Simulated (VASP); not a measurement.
VASP runs on SnC (a trial cell in the CsCl structure, space group Pm-3m) share one base input (PBE GGA, plane waves, VASP's PBE PAW potentials (set 64)) and change the settings named in each case.

### POSCAR
```
SnC
1
    3.0793470000     0.0000000000     0.0000000000
    0.0000000000     3.0793470000     0.0000000000
    0.0000000000     0.0000000000     3.0793470000
Sn C
1 1
Direct
  0.0000000000   0.0000000000   0.0000000000
  0.5000000000   0.5000000000   0.5000000000
```

INCAR:
```
# general
SYSTEM =SnC
PREC   =Accurate
ENCUT  =520
LREAL  =.FALSE.
LASPH  =.TRUE.

# electronic loop
EDIFF  =1E-6
NELM   =100
ALGO   =Normal
LMAXMIX=4

# smearing
ISMEAR =0
SIGMA  =0.05

# functional
GGA    =PE

# ions
ISIF   =2

# output
LWAVE  =.FALSE.
LCHARG =.FALSE.
```

### KPOINTS
```
K-points
0
gamma
8 8 8
```

POTCAR, in this order: Sn_d C (PBE.64 set). Program: vasp_std.

```json
[
 {"change": "base run", "E(σ→0) (eV/atom)": "-4.4389", "pressure (GPa)": "3.08", "−TS (eV)": "-0.0010", "electronic steps": "11"},
 {"change": "EDIFF = 1E-2", "E(σ→0) (eV/atom)": "___", "pressure (GPa)": "___", "−TS (eV)": "___", "electronic steps": "___"},
 {"change": "EDIFF = 1E-3", "E(σ→0) (eV/atom)": "___", "pressure (GPa)": "___", "−TS (eV)": "___", "electronic steps": "___"},
 {"change": "EDIFF = 1E-4", "E(σ→0) (eV/atom)": "-4.4389", "pressure (GPa)": "3.15", "−TS (eV)": "-0.0010", "electronic steps": "10"},
 {"change": "EDIFF = 1E-5", "E(σ→0) (eV/atom)": "-4.4389", "pressure (GPa)": "3.08", "−TS (eV)": "-0.0010", "electronic steps": "11"},
 {"change": "EDIFF = 1E-8", "E(σ→0) (eV/atom)": "-4.4389", "pressure (GPa)": "3.12", "−TS (eV)": "-0.0010", "electronic steps": "14"}
]
```

**Question.** Some entries are withheld; supply them.

**Answer.** 
- EDIFF = 1E-3, E(σ→0) (eV/atom): -4.4389
- EDIFF = 1E-3, pressure (GPa): 4.08
- EDIFF = 1E-3, −TS (eV): -0.0010
- EDIFF = 1E-3, electronic steps: 9
- EDIFF = 1E-2, E(σ→0) (eV/atom): -4.4391
- EDIFF = 1E-2, pressure (GPa): 3.78
- EDIFF = 1E-2, −TS (eV): -0.0007
- EDIFF = 1E-2, electronic steps: 8

The structure was generated: SnC was put into the CsCl type (Pm-3m), which need not be its known phase. The cell was not relaxed at this level. VASP warned that the highest band is occupied, so more bands are needed.
